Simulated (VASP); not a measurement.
# SrCaTi2O6 (P4/mmm) in VASP: a series of runs, part 2 of 2

VASP 6.6.1. Earlier steps stand in the parts before.

### 3 Single point, PBE

This run uses another cell than the first one, of 11.68 Å³/atom.

Input file INCAR:

```
ALGO = Normal
EDIFF = 1E-6
ENCUT = 600
GGA = PE
GGA_COMPAT = False
ISIF = 2
ISMEAR = -1
LASPH = True
LCHARG = False
LREAL = False
LWAVE = False
NBANDS = 51
NELM = 120
PREC = Accurate
SIGMA = 0.02
```

Input file KPOINTS:

```
k-points
0
Gamma
  6 6 4
```

Input file POSCAR:

```
SrCaTi2O6
1.0
    3.8802579572      0.0000000000      0.0000000000
    0.0000000000      3.8802579572      0.0000000000
    0.0000000000      0.0000000000      7.7563405510
Sr Ti O Ca
1 2 6 1
Direct
    0.0000000000      0.0000000000      0.0000000000
    0.5000000000      0.5000000000      0.2533211671
    0.5000000000      0.5000000000      0.7466788329
    0.0000000000      0.5000000000      0.2556378716
    0.5000000000      0.0000000000      0.2556378716
    0.5000000000      0.5000000000      0.0000000000
    0.0000000000      0.5000000000      0.7443621284
    0.5000000000      0.0000000000      0.7443621284
    0.5000000000      0.5000000000      0.5000000000
    0.0000000000      0.0000000000      0.5000000000
```

Potentials or basis: VASP PAW PBE potentials, release 64 (Sr_sv, Ti_sv, O, Ca_sv).

On the command line:

```bash
$ cat potpaw_PBE.64/Sr_sv/POTCAR potpaw_PBE.64/Ti_sv/POTCAR potpaw_PBE.64/O/POTCAR potpaw_PBE.64/Ca_sv/POTCAR > POTCAR
$ mpirun -np 1 vasp_std > vasp.out
```

OUTCAR:

```text
EDIFF = 1E-6
   ENCUT = 600
   GGA = PE
   ISIF = 2
   ISMEAR = -1
   LASPH = True
   LREAL = False
   NELM = 120
   PREC = Accurate

 ion  position               nearest neighbor table
   1  0.000  0.000  0.000-   6 2.74   6 2.74   6 2.74   6 2.74   8 2.77   4 2.77   5 2.77   7 2.77
                             5 2.77   4 2.77   8 2.77   7 2.77   2 3.37   3 3.37   3 3.37   3 3.37
   2  0.500  0.500  0.253-   9 1.91   5 1.94   4 1.94   5 1.94   4 1.94   6 1.96   1 3.37   1 3.37
                             1 3.37   1 3.37
   3  0.500  0.500  0.747-   9 1.91   8 1.94   7 1.94   8 1.94   7 1.94   6 1.96   1 3.37   1 3.37
                             1 3.37   1 3.37
   4  0.000  0.500  0.256-   2 1.94   2 1.94   1 2.77   1 2.77
   5  0.500  0.000  0.256-   2 1.94   2 1.94   1 2.77   1 2.77
   6  0.500  0.500  0.000-   2 1.96   3 1.96   1 2.74   1 2.74   1 2.74   1 2.74
   7  0.000  0.500  0.744-   3 1.94   3 1.94   1 2.77   1 2.77
   8  0.500  0.000  0.744-   3 1.94   3 1.94   1 2.77   1 2.77
   9  0.500  0.500  0.500-   2 1.91   3 1.91
  10  0.000  0.000  0.500-   1 3.88   1 3.88

  LATTYP: Found a simple tetragonal cell.
[... 203 lines left out ...]
 fundamental gap:      1.8784042638
 Fermi energy:         4.8870371035

 k-point     1 :       0.0000    0.0000    0.0000
  band No.  band energies     occupation
      1     -52.0935      2.00000
      2     -52.0917      2.00000
      3     -34.8952      2.00000
      4     -28.5764      2.00000
      5     -28.3840      2.00000
      6     -28.3518      2.00000
[... 1285 lines left out ...]
     50      11.0856      0.00000
     51      11.1323      0.00000

 [... further k-points ...]
[... 5 lines left out ...]
  --------------------------------------------------------------------------------------
  -------------------------------------------------------------------------------------
  Total        3.3100451      3.3100451      3.3207731      0.0000000      0.0000000      0.0000000
  in kB       45.4115607     45.4115607     45.5587417      0.0000000      0.0000000      0.0000000
  external PRESSURE =      45.4606210 kB  Pullay stress =       0.0000000 kB

 VOLUME and BASIS-vectors are now :
 -----------------------------------------------------------------------------
  energy-cutoff  :      600.00
  volume of cell :      116.78
      direct lattice vectors                 reciprocal lattice vectors
     3.880257957  0.000000000  0.000000000     0.257714825  0.000000000  0.000000000
     0.000000000  3.880257957  0.000000000     0.000000000  0.257714825  0.000000000
     0.000000000  0.000000000  7.756340551     0.000000000  0.000000000  0.128926778

 POSITION                                       TOTAL-FORCE (eV/Angst)
 -----------------------------------------------------------------------------------
      0.00000      0.00000      0.00000        -0.000000      0.000000      0.000000
      1.94013      1.94013      1.96485         0.000000     -0.000000     -0.039652
      1.94013      1.94013      5.79150        -0.000000     -0.000000      0.039652
      0.00000      1.94013      1.98281        -0.000000      0.000000      0.008157
      1.94013      0.00000      1.98281        -0.000000      0.000000      0.008157
      1.94013      1.94013      0.00000        -0.000000      0.000000      0.000000
      0.00000      1.94013      5.77353        -0.000000      0.000000     -0.008157
      1.94013      0.00000      5.77353        -0.000000      0.000000     -0.008157
      1.94013      1.94013      3.87817        -0.000000      0.000000      0.000000
      0.00000      0.00000      3.87817        -0.000000      0.000000      0.000000
 -----------------------------------------------------------------------------------
    total drift:                                0.000000     -0.000000     -0.000000

  FREE ENERGIE OF THE ION-ELECTRON SYSTEM (eV)
  ---------------------------------------------------
  free  energy   TOTEN  =       -80.1738084053 eV

  energy  without entropy=      -80.1738084053  energy(sigma->0) =      -80.17380841
```

OSZICAR:

```text
N       E                     dE             d eps       ncg     rms          rms(c)
DAV:   1     0.114063008267E+04    0.11406E+04   -0.44235E+04  3060   0.195E+03
DAV:   2     0.909855484110E+02   -0.10496E+04   -0.99402E+03  3216   0.558E+02
DAV:   3    -0.891487298750E+02   -0.18013E+03   -0.17512E+03  4074   0.206E+02
DAV:   4    -0.996961279618E+02   -0.10547E+02   -0.10524E+02  4584   0.508E+01
DAV:   5    -0.100244340513E+03   -0.54821E+00   -0.54778E+00  4712   0.919E+00    0.366E+01
DAV:   6    -0.797788989591E+02    0.20465E+02   -0.11019E+02  4431   0.739E+01    0.178E+01
DAV:   7    -0.802593106813E+02   -0.48041E+00   -0.17239E+01  4112   0.233E+01    0.125E+01
DAV:   8    -0.803940290580E+02   -0.13472E+00   -0.37389E+00  4256   0.146E+01    0.474E+00
DAV:   9    -0.801720894002E+02    0.22194E+00   -0.10096E+00  4263   0.826E+00    0.124E+00
DAV:  10    -0.801909661053E+02   -0.18877E-01   -0.27744E-01  4002   0.256E+00    0.111E+00
DAV:  11    -0.801739405318E+02    0.17026E-01   -0.10116E-01  4469   0.204E+00    0.290E-01
DAV:  12    -0.801740075533E+02   -0.67021E-04   -0.62036E-03  4026   0.492E-01    0.171E-01
DAV:  13    -0.801737439811E+02    0.26357E-03   -0.13595E-03  4765   0.259E-01    0.508E-02
DAV:  14    -0.801738180413E+02   -0.74060E-04   -0.35459E-04  4816   0.113E-01    0.339E-02
DAV:  15    -0.801738089169E+02    0.91244E-05   -0.98803E-05  4437   0.831E-02    0.164E-02
DAV:  16    -0.801738084053E+02    0.51154E-06   -0.80929E-06  4008   0.252E-02
   1 F= -.80173808E+02 E0= -.80173808E+02  d E =-.354545E-13
```

stdout:

```text
POSCAR found type information on POSCAR SrTiO Ca
 POSCAR found :  4 types and      10 ions
 scaLAPACK will be used
 LDA part: xc-table for (Slater+PW92), standard interpolation
 POSCAR, INCAR and KPOINTS ok, starting setup
 FFT: planning ... GRIDC
 FFT: planning ... GRID_SOFT
 FFT: planning ... GRID
 WAVECAR not read
 entering main loop
```

Run time: 4.8 min. Hardware: 1 thread of Intel Xeon 8259CL, shared host; peak memory 0.38 GiB.

Results:

```
Free energy            : -80.1738 eV
Pressure               : 4.5 GPa
Largest force          : 0.040 eV/Å
Band gap on the k mesh : 1.88 eV (least direct gap 2.16 eV)
```

Forces in eV/Å, atoms in the order of the input:
```
Sr   0.000  0.000  0.000
Ti   0.000  0.000 -0.040
Ti   0.000  0.000  0.040
O    0.000  0.000  0.008
O    0.000  0.000  0.008
O    0.000  0.000  0.000
O    0.000  0.000 -0.008
O    0.000  0.000 -0.008
O    0.000  0.000  0.000
Ca   0.000  0.000  0.000
```

Levels at points of the mesh, in eV from the valence-band top:
```csv
k point,band 37,band 38,band 39,band 40,band 41,band 42,band 43,band 44
"(0.00, 0.00, 0.00)",-0.74,-0.41,-0.41,-0.41,1.88,1.88,1.88,2.06
"(0.50, 0.00, 0.00)",-1.72,-0.74,-0.74,-0.09,2.06,3.86,3.86,3.86
"(0.50, 0.50, 0.00)",-0.10,0.00,0.00,0.00,3.86,3.86,4.29,4.53
"(0.00, 0.00, 0.50)",-0.63,-0.63,-0.63,-0.63,1.96,1.98,2.92,2.92
"(0.50, 0.00, 0.50)",-1.38,-1.28,-0.75,-0.59,2.99,3.09,3.85,3.86
"(0.50, 0.50, 0.50)",-0.69,-0.69,-0.06,-0.04,4.12,4.12,4.14,4.14
```

Caveat: the cell stands under pressure.

### 4 Single point, PBE

This run uses another cell than the first one, of 11.95 Å³/atom.

Input file INCAR:

```
SYSTEM = SrCaTi2O6
PREC = Accurate
ENCUT = 600
EDIFF = 1E-6
ISMEAR = -1
SIGMA = 0.02
LREAL = .FALSE.
LASPH = .TRUE.
NELM = 120
ALGO = Normal
ISIF = 2
LWAVE = .FALSE.
LCHARG = .FALSE.
GGA = PE
NBANDS = 51
GGA_COMPAT = .FALSE.
```

Input file KPOINTS:

```
Automatic mesh
0
G
  6 6 4
  0 0 0
```

Input file POSCAR:

```
SrCaTi2O6
1.0
    3.9096202227      0.0000000000      0.0000000000
    0.0000000000      3.9096202227      0.0000000000
    0.0000000000      0.0000000000      7.8158633719
Sr Ti O Ca
1 2 6 1
Direct
    0.0000000000      0.0000000000      0.0000000000
    0.5000000000      0.5000000000      0.2533185988
    0.5000000000      0.5000000000      0.7466814012
    0.0000000000      0.5000000000      0.2555262539
    0.5000000000      0.0000000000      0.2555262539
    0.5000000000      0.5000000000      0.0000000000
    0.0000000000      0.5000000000      0.7444737461
    0.5000000000      0.0000000000      0.7444737461
    0.5000000000      0.5000000000      0.5000000000
    0.0000000000      0.0000000000      0.5000000000
```

On the command line:

```bash
$ cat potpaw_PBE.64/Sr_sv/POTCAR potpaw_PBE.64/Ti_sv/POTCAR potpaw_PBE.64/O/POTCAR potpaw_PBE.64/Ca_sv/POTCAR > POTCAR
$ mpirun -np 1 vasp_std > vasp.out
```

Run time: 4 min. Hardware: 1 thread of Intel Xeon 8259CL, shared host; peak memory 0.38 GiB.

Results (log left out):

| Quantity | Value |
| --- | --- |
| Free energy | -80.2208 eV |
| Pressure | 0.4 GPa |
| Largest force | 0.010 eV/Å |
| Band gap on the k mesh | 1.84 eV (least direct gap 2.10 eV) |

Forces in eV/Å, atoms in the order of the input:
```
Sr   0.000  0.000  0.000
Ti   0.000  0.000 -0.010
Ti   0.000  0.000  0.010
O    0.000  0.000  0.006
O    0.000  0.000  0.006
O    0.000  0.000  0.000
O    0.000  0.000 -0.006
O    0.000  0.000 -0.006
O    0.000  0.000  0.000
Ca   0.000  0.000  0.000
```

Levels at points of the mesh, in eV from the valence-band top:
```
           k point  band 38  band 39  band 40  band 41  band 42  band 43
(0.00, 0.00, 0.00)    -0.42    -0.42    -0.42     1.84     1.84     1.84
(0.50, 0.00, 0.00)    -0.74    -0.74    -0.09     2.01     3.74     3.74
(0.50, 0.50, 0.00)     0.00     0.00     0.00     3.74     3.74     4.17
(0.00, 0.00, 0.50)    -0.63    -0.63    -0.63     1.91     1.93     2.84
(0.50, 0.00, 0.50)    -1.29    -0.72    -0.58     2.91     3.00     3.74
(0.50, 0.50, 0.50)    -0.67    -0.06    -0.04     4.00     4.00     4.01
```

### 5 Summary

```csv
level,cell,gap on the mesh (eV),pressure (GPa),largest force (eV/Å)
PBEsol,"a = 3.867, b = 3.867, c = 7.730 Å, 10 atoms, atomic positions A",1.84,0.4,0.01
PBE,"a = 3.880, b = 3.880, c = 7.756 Å, 10 atoms, atomic positions B",1.88,4.5,0.04
PBE,"a = 3.910, b = 3.910, c = 7.816 Å, 10 atoms, atomic positions C",1.84,0.4,0.01
```

Alike in all rows: task single point; potentials or basis VASP PAW PBE potentials, release 64 (Sr_sv, Ti_sv, O, Ca_sv); no spin polarisation; k mesh 6 × 6 × 4; cutoff (eV) 600; smearing fermi-dirac 0.02 eV.

Caveats: the PAW data sets were made with another functional, which shifts forces and pressure a little (at least some runs); the cell stands under pressure (at least some runs).

Absolute energies hang on the potentials; compare differences alone.
